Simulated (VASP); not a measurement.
```
CELL_PARAMETERS angstrom
      0.00000     3.20442     3.20442
      3.20442     0.00000     3.20442
      3.20442     3.20442     0.00000
ATOMIC_POSITIONS crystal
  Mg 0.25000 0.25000 0.25000
  Mg 0.71879 0.71879 0.78121
  Ge 0.00000 0.00000 0.00000
```

Calculation: PBE GGA, VASP's PBE PAW potentials (set 64) (plane waves; VASP 6.6.1). Run with 480 eV cut-off, 8×8×8 Γ-centred mesh, Gaussian smearing of 0.050 eV, potentials Mg Ge_d.

Problem. Estimate the energy per atom (σ→0), largest force, band gap (on the k-mesh) with the smallest direct gap where there is one.

Solution. 
* **band gap (on the k-mesh)**: none (metal, semimetal or under 0.01 eV)
* **energy per atom (σ→0)**: -266.2 kJ/mol of atoms
* **largest force**: 0.802 eV/Å

The absolute energy has meaning only against runs of the same code, potentials and settings.

The compound is Mg2Ge in the antifluorite structure. This cell was strained or had an atom moved on purpose.
